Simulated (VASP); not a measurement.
Here is the system:

```
CELL_PARAMETERS angstrom
      0.00000     2.21214     2.21214
      2.21214     0.00000     2.21214
      2.21214     2.21214     0.00000
ATOMIC_POSITIONS crystal
  Si 0.00000 0.00000 0.00000
  C  0.25000 0.25000 0.25000
```

Method: optB88-vdW, VASP's PBE PAW potentials (set 64) (plane waves; VASP). Numerical set-up: 520 eV cut-off, 10×10×10 Γ-centred mesh, Gaussian smearing of 0.050 eV, potentials Si C.

Q: The job: SiC (zinc blende), 2 atoms, optB88-vdW, static run, 520 eV, 10×10×10 Γ-centred mesh. Roughly how much core time does it take on a busy server core?

A: About 30 core-seconds (one run on a shared machine, a rough figure). It had 47 irreducible k-points, 8 bands, up to 596 plane waves and 13 electronic steps.

The compound is SiC in the zinc blende structure. This cell is one point of a volume scan, at 1.03 of the reference volume.
